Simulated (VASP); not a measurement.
# FeAg2SnS4 (P1) in VASP: single point with r2SCAN

Aim: the single point of FeAg2SnS4 with r2SCAN.

Program: VASP 6.6.1. These are calculated values, not measurements. Logs are shortened: lines on timing, memory, paths and dates and some standing lists are left out, and cuts for length are marked.

## Step 1: The cell of the first run

The typed cell holds 8 atoms: a = 5.797 Å, b = 5.901 Å, c = 6.767 Å, α = 65.80°, β = 65.18°, γ = 88.00°.

## Step 2: Single point, r2SCAN

Contents of POSCAR:

```
FeAg2SnS4
1.0
    0.1009870000      5.7958110000      0.0830490000
    5.8980640000      0.1009870000      0.1456230000
    2.8604980000      2.8691120000     -5.4206420000
Fe Sn Ag S
1 1 2 4
Direct
    0.9953110000      0.0252900000      0.9941890000
    0.4968930000      0.4813070000      0.9965230000
    0.2695980000      0.7481020000      0.4834960000
    0.7219660000      0.2405150000      0.5293260000
    0.3543900000      0.4305600000      0.7608610000
    0.6264190000      0.1074080000      0.2809620000
    0.8884080000      0.8846880000      0.7232500000
    0.1247480000      0.6313580000      0.2380070000
```

Contents of INCAR.step1:

```
  PREC = Accurate
  ENCUT = 520
  ISMEAR = 0
  SIGMA = 0.0112
  LREAL = F
  LASPH = T
  NELM = 100
  NBANDS = 44
  GGA = PE
  ALGO = Normal
  EDIFF = 1E-4
  LWAVE = T
  LCHARG = F
```

Contents of INCAR.step2:

```
  PREC = Accurate
  ENCUT = 520
  EDIFF = 1E-6
  ISMEAR = 0
  SIGMA = 0.0112
  LREAL = F
  LASPH = T
  NELM = 100
  ALGO = Normal
  ISIF = 2
  LWAVE = F
  LCHARG = F
  METAGGA = R2SCAN
  LMIXTAU = T
  NBANDS = 44
  ISTART = 1
```

Contents of KPOINTS:

```
Automatic mesh
0
Gamma
  4 4 3
  0.5 0 0
```

Potentials or basis: VASP PAW PBE potentials, release 64 (Fe, Sn_d, Ag, S).

Command:

```sh
> cat potpaw_PBE.64/Fe/POTCAR potpaw_PBE.64/Sn_d/POTCAR potpaw_PBE.64/Ag/POTCAR potpaw_PBE.64/S/POTCAR > POTCAR
> cp INCAR.step1 INCAR
> mpirun -np 1 vasp_std > vasp.out
> cp INCAR.step2 INCAR
> mpirun -np 1 vasp_std > vasp.out
```

OUTCAR:

```text
PREC = Accurate
   ENCUT = 520
   EDIFF = 1E-6
   ISMEAR = 0
   LREAL = F
   LASPH = T
   NELM = 100
   ISIF = 2
   METAGGA = R2SCAN
   ISTART = 1

 ion  position               nearest neighbor table
   1  0.995  0.025  0.994-   6 2.41   8 2.54   7 2.58   5 2.65
   2  0.497  0.481  0.997-   5 2.20   8 2.49   6 2.60   7 2.74
   3  0.270  0.748  0.483-   5 2.26   8 2.47   7 2.47   6 2.49
   4  0.722  0.241  0.529-   6 2.38   7 2.39   5 2.59   8 2.73
   5  0.354  0.431  0.761-   2 2.20   3 2.26   4 2.59   1 2.65
   6  0.626  0.107  0.281-   4 2.38   1 2.41   3 2.49   2 2.60
   7  0.888  0.885  0.723-   4 2.39   3 2.47   1 2.58   2 2.74
   8  0.125  0.631  0.238-   3 2.47   2 2.49   1 2.54   4 2.73

  LATTYP: Found a triclinic cell.
 ALAT       =     5.7972856285
 B/A-ratio  =     1.4017877029
 C/A-ratio  =     1.1673382580
 COS(alpha) =     0.0017410824
 COS(beta)  =     0.4197417978
 COS(gamma) =     0.6880516622

  Lattice vectors:

 A1 = (  -0.1009870000,  -5.7958110000,  -0.0830490000)
 A2 = (   5.7970770000,  -5.6948240000,   0.0625740000)
 A3 = (  -2.8604980000,  -2.8691120000,   5.4206420000)

Analysis of symmetry for initial positions (statically):
=====================================================================
 Subroutine PRICEL returns:
 Original cell was already a primitive cell.

 Routine SETGRP: Setting up the symmetry group for a
 triclinic supercell.

 Subroutine GETGRP returns: Found  1 space group operations
 (whereof  1 operations were pure point group operations)
 out of a pool of  2 trial point group operations.

The static configuration has the point symmetry C_1 .

Analysis of symmetry for dynamics (positions and initial velocities):
=====================================================================
 Subroutine PRICEL returns:
 Original cell was already a primitive cell.

 Routine SETGRP: Setting up the symmetry group for a
 triclinic supercell.

 Subroutine GETGRP returns: Found  1 space group operations
 (whereof  1 operations were pure point group operations)
 out of a pool of  2 trial point group operations.

The dynamic configuration has the point symmetry C_1 .

 Subroutine INISYM returns: Found  1 space group operations
 (whereof  1 operations are pure point group operations),
 and found     1 'primitive' translations

----------------------------------------------------------------------------------------

                                     Primitive cell

  volume of cell :     188.9978

  direct lattice vectors                    reciprocal lattice vectors
     0.100987000  5.795811000  0.083049000    -0.005107061  0.171366313  0.088008101
     5.898064000  0.100987000  0.145623000     0.167490318 -0.004153361  0.086187072
     2.860498000  2.869112000 -5.420642000     0.004421304  0.002513904 -0.180816257

  length of vectors
     5.797285628  5.900725666  6.767393307     0.192712016  0.188410372  0.180887773

  position of ions in fractional coordinates (direct lattice)
     0.995311000  0.025290000  0.994189000
     0.496893000  0.481307000  0.996523000
     0.269598000  0.748102000  0.483496000
     0.721966000  0.240515000  0.529326000
     0.354390000  0.430560000  0.760861000
     0.626419000  0.107408000  0.280962000
     0.888408000  0.884688000  0.723250000
     0.124748000  0.631358000  0.238007000

  ion indices of the primitive-cell ions
   primitive index   ion index
                 1           1
                 2           2
                 3           3
                 4           4
                 5           5
                 6           6
                 7           7
                 8           8

----------------------------------------------------------------------------------------

 KPOINTS: Automatic mesh

Automatic generation of k-mesh.
 Grid dimensions read from file:
 generate k-points for:    4    4    3

 Generating k-lattice:

  Cartesian coordinates                     Fractional coordinates (reciprocal lattice)
    -0.001276765  0.042841578  0.022002025     0.250000000  0.000000000  0.000000000
     0.041872580 -0.001038340  0.021546768     0.000000000  0.250000000  0.000000000
     0.001473768  0.000837968 -0.060272086    -0.000000000  0.000000000  0.333333333

  Length of vectors
     0.048178004  0.047102593  0.060295924

  Shift w.r.t. Gamma in fractional coordinates (k-lattice)
     0.500000000  0.000000000  0.000000000

 Subroutine IBZKPT returns following result:
 ===========================================

 Found     24 irreducible k-points:

 Following reciprocal coordinates:
            Coordinates               Weight
  0.125000  0.000000  0.000000      2.000000
  0.375000  0.000000  0.000000      2.000000
  0.125000  0.250000  0.000000      2.000000
  0.375000  0.250000  0.000000      2.000000
 -0.375000  0.250000  0.000000      2.000000
 -0.125000  0.250000  0.000000      2.000000
[... 16 lines left out ...]
 -0.375000 -0.250000  0.333333      2.000000
 -0.125000 -0.250000  0.333333      2.000000
   k-points           NKPTS =     24   k-points in BZ     NKDIM =     24   number of bands    NBANDS=     44
   number of dos      NEDOS =    301   number of ions     NIONS =      8
   total plane-waves  NPLWV = 115200
   dimension x,y,z NGX =    48 NGY =   48 NGZ =   50
   dimension x,y,z NGXF=    96 NGYF=   96 NGZF=  100
   ions per type =               1   1   2   4
   NGX,Y,Z   is equivalent  to a cutoff of  13.76, 13.52, 12.28 a.u.
   NGXF,Y,Z  is equivalent  to a cutoff of  27.53, 27.05, 24.57 a.u.
 SYSTEM =  unknown system
   PREC   = accura    normal or accurate (medium, high low for compatibility)
   ISTART =      1    job   : 0-new  1-cont  2-samecut
   ICHARG =      0    charge: 1-file 2-atom 10-const
   ISPIN  =      1    spin polarized calculation?
   LNONCOLLINEAR =      F non collinear calculations
   LSORBIT =      F    spin-orbit coupling
   LASPH  =      T    aspherical Exc in radial PAW
   ENCUT  =  520.0 eV  38.22 Ry    6.18 a.u.  10.78 10.97 12.58*2*pi/ulx,y,z
   NELM   =    100;   NELMIN=  2; NELMDL=  0     # of ELM steps
   EDIFF  = 0.1E-05   stopping-criterion for ELM
   LREAL  =      F    real-space projection
   EDIFFG = 0.1E-04   stopping-criterion for IOM
   NSW    =      0    number of steps for IOM
   IBRION =     -1    ionic relax: 0-MD 1-quasi-New 2-CG
   NFREE  =      0    steps in history (QN), initial steepest desc. (CG)
   ISIF   =      2    stress and relaxation
   ISYM   =      2    0-nonsym 1-usesym 2-fastsym
   POTIM  = 0.5000    time-step for ionic-motion
   TEBEG  =    0.0;   TEEND  =   0.0 temperature during run
   PSTRESS=    0.0 pullay stress
   NELECT =      68.0000    total number of electrons
   NUPDOWN=      -1.0000    fix difference up-down
   EMIN   =  10.00;   EMAX   =-10.00  energy-range for DOS
   EFERMI =   0.00;   METHOD = LEGACY
   ISMEAR =     0;   SIGMA  =   0.01  broadening in eV -4-tet -1-fermi 0-gaus
   EFERMI_NEDOS =   21; number of points for ismear=-14 and -15
   IALGO  =     38    algorithm
   IMIX   =      4    mixing-type and parameters
     AMIX     =   0.40;   BMIX     =  1.00
     AMIX_MAG =   1.60;   BMIX_MAG =  1.00
  volume/ion in A,a.u.               =      23.62       159.43
  Fermi-wavevector in a.u.,A,eV,Ry     =   1.164373  2.200347 18.446307  1.355765
  Thomas-Fermi vector in A             =   2.300912
   LORBIT       =      0    0 simple, 1 ext, 2 COOP (PROOUT), +10 PAW based schemes
   METAGGA = R2SCAN    functional components
   LHFCALC =     F    Hartree Fock is set to
   AEXX    =    0.0000 exact exchange contribution
   IVDW    =     0    specifies the selected vdW correction
   LEPSILON=     F    determine dielectric tensor
   LRPA    =     F    only Hartree local field effects (RPA)
 non-spin polarized calculation
 Gauss-broadening in eV      SIGMA  =   0.01
  energy-cutoff  :      520.00
  volume of cell :      189.00
 maximum number of plane-waves:      5107
 NGX is ok and might be reduce to    48
   NGX = 21   NGY = 21   NGZ = 25

 number of electron      68.0000000 magnetization

 Free energy of the ion-electron system (eV)
  ---------------------------------------------------
  ext. energy  EPLUGINS =         0.00000000
  ---------------------------------------------------
  free energy    TOTEN  =      -112.34410844 eV

  energy without entropy =     -112.34410844  energy(sigma->0) =     -112.34410844

 E-fermi :   4.1683     XC(G=0):  -9.9056

 val. band max:        4.0540282960   @ k =  -0.1250   0.2500   0.0000
 cond. band min:       4.2383742917   @ k =  -0.3750   0.2500   0.0000
 fundamental gap:      0.1843459957
 Fermi energy:         4.1682560853

 k-point     1 :       0.1250    0.0000    0.0000
  band No.  band energies     occupation
      1     -18.9213      2.00000
      2     -18.7476      2.00000
      3     -18.7122      2.00000
      4     -18.6908      2.00000
      5     -18.6669      2.00000
      6     -10.5995      2.00000
[... 36 lines left out ...]
     43       9.7930      0.00000
     44       9.9909      0.00000

 k-point     2 :       0.3750    0.0000    0.0000
  band No.  band energies     occupation
      1     -18.9214      2.00000
      2     -18.7476      2.00000
      3     -18.7123      2.00000
      4     -18.6908      2.00000
      5     -18.6666      2.00000
      6     -10.4762      2.00000
[... 36 lines left out ...]
     43       9.7286      0.00000
     44       9.9915      0.00000

 k-point     3 :       0.1250    0.2500    0.0000
  band No.  band energies     occupation
      1     -18.9213      2.00000
      2     -18.7477      2.00000
      3     -18.7122      2.00000
      4     -18.6908      2.00000
      5     -18.6668      2.00000
      6     -10.5186      2.00000
[... 976 lines left out ...]
     43       9.6451      0.00000
     44       9.9837      0.00000

 k-point    24 :      -0.1250   -0.2500    0.3333
  band No.  band energies     occupation
      1     -18.9213      2.00000
      2     -18.7476      2.00000
      3     -18.7121      2.00000
      4     -18.6908      2.00000
      5     -18.6669      2.00000
      6     -10.4021      2.00000
[... 36 lines left out ...]
     43       9.4380      0.00000
     44       9.8805      0.00000

------------------------ aborting loop because EDIFF is reached ----------------------------------------

  FORCE on cell =-STRESS in cart. coord.  units (eV):
  Direction    XX          YY          ZZ          XY          YZ          ZX
  --------------------------------------------------------------------------------------
  -------------------------------------------------------------------------------------
  Total       -2.9609923     -0.2394551     -0.4830705      1.8398647     -5.2772734     -2.5534806
  in kB      -25.1010112     -2.0299161     -4.0950997     15.5969555    -44.7366583    -21.6464410
  external PRESSURE =     -10.4086757 kB  Pullay stress =       0.0000000 kB

 VOLUME and BASIS-vectors are now :
 -----------------------------------------------------------------------------
  energy-cutoff  :      520.00
  volume of cell :      189.00
      direct lattice vectors                 reciprocal lattice vectors
     0.100987000  5.795811000  0.083049000    -0.005107061  0.171366313  0.088008101
     5.898064000  0.100987000  0.145623000     0.167490318 -0.004153361  0.086187072
     2.860498000  2.869112000 -5.420642000     0.004421304  0.002513904 -0.180816257

 POSITION                                       TOTAL-FORCE (eV/Angst)
 -----------------------------------------------------------------------------------
      3.09355      8.62363     -5.30280        -0.585806     -0.131517      0.317920
      5.73951      5.78764     -5.29044         2.244942      2.832361     -1.616533
      5.82262      3.02529     -2.48953         0.574862     -0.750272      1.131846
      3.00562      5.72736     -2.77430         0.845427      0.181404     -0.157649
      4.75170      4.28045     -4.03222        -3.524511     -1.368980      0.216341
      1.50045      4.44756     -1.45533        -0.621972     -0.210069      2.177160
      7.37652      7.31347     -3.71787         0.419304      0.224596     -2.524660
      4.41721      1.46964     -1.18785         0.647754     -0.777522      0.455575
 -----------------------------------------------------------------------------------
    total drift:                                0.000523      0.000485      0.001131

  FREE ENERGIE OF THE ION-ELECTRON SYSTEM (eV)
  ---------------------------------------------------
  free  energy   TOTEN  =      -112.3441084370 eV

  energy  without entropy=     -112.3441084370  energy(sigma->0) =     -112.34410844
```

Wall time 20 min (1 thread of Intel Xeon Platinum 8375C at 2.90GHz (Ice Lake), shared host); peak memory 0.48 GiB.

What came out:

```
Free energy            : -112.3441 eV
Pressure               : -1.0 GPa
Largest force          : 3.959 eV/Å
Band gap on the k mesh : 0.18 eV (least direct gap 0.22 eV)
```

Forces on the atoms (eV/Å):
```
Fe  -0.586 -0.132  0.318
Sn   2.245  2.832 -1.617
Ag   0.575 -0.750  1.132
Ag   0.845  0.181 -0.158
S   -3.525 -1.369  0.216
S   -0.622 -0.210  2.177
S    0.419  0.225 -2.525
S    0.648 -0.778  0.456
```

Caveat: the PAW data sets were made with another functional, which shifts forces and pressure a little; spin-orbit coupling is left out, which moves the levels of the heavy elements; a shifted mesh leaves out Γ, where band edges can lie. Spin polarisation is off, so any magnetic state and its effect on volume and gap are missing.
